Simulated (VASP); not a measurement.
Level of theory: PBE GGA with D3 dispersion (Becke-Johnson damping), VASP's PBE PAW potentials (set 64) (plane waves; VASP).

The input files of a VASP run:

### POSCAR
```
TlCl
1
    3.8400000000     0.0000000000     0.0000000000
    0.0000000000     3.8400000000     0.0000000000
    0.0000000000     0.0000000000     3.8400000000
Tl Cl
1 1
Direct
  0.0000000000   0.0000000000   0.0000000000
  0.5000000000   0.5000000000   0.5000000000
```

### INCAR
```
ALGO  =  Normal
EDIFF  =  1E-6
EDIFFG  =  -0.01
ENCUT  =  520
GGA  =  PE
IBRION  =  2
ISIF  =  3
ISMEAR  =  0
IVDW  =  12
LASPH  =  .TRUE.
LCHARG  =  .FALSE.
LMAXMIX  =  4
LREAL  =  .FALSE.
LWAVE  =  .FALSE.
NELM  =  100
NSW  =  60
PREC  =  Accurate
SIGMA  =  0.05
SYSTEM  =  TlCl
```

**KPOINTS**
```
kpoints
0
Gamma
6 6 6
0 0 0
```

POTCAR, in this order: Tl_d Cl (PBE.64 set). Program: vasp_std.

Energy and stress use the plane-wave basis of the starting cell. Unless said otherwise, spin-orbit coupling is left out, though it shifts the bands of the heavy elements here.

**Question.** Predict the energy per atom (σ→0), dispersion energy, volume per atom, band gap (on the k-mesh).

**Answer.** 
- energy per atom (σ→0): -3.274 eV/atom
- dispersion energy: -51.6 kJ/mol
- band gap (on the k-mesh): 2.23 eV
- volume per atom: 30.04 Å³/atom

OSZICAR:
```
...
DAV:   5    -0.601322867291E+01   -0.42012E-06   -0.66461E-07   280   0.561E-03
   8 F= -.65481928E+01 E0= -.65481928E+01  d E =-.330298E-01
       N       E                     dE             d eps       ncg     rms          rms(c)
DAV:   1    -0.601320807826E+01    0.20175E-04   -0.41047E-04   560   0.175E-01    0.280E-02
DAV:   2    -0.601318985396E+01    0.18224E-04   -0.40839E-05   560   0.494E-02    0.836E-03
DAV:   3    -0.601318721464E+01    0.26393E-05   -0.89755E-06   560   0.245E-02    0.622E-03
DAV:   4    -0.601318651940E+01    0.69524E-06   -0.25805E-07   280   0.433E-03
   9 F= -.65481974E+01 E0= -.65481974E+01  d E =-.464726E-05
```

The compound is TlCl in the CsCl type structure. This run relaxes it. Symmetry was kept, so distortions that lower it aren't found.
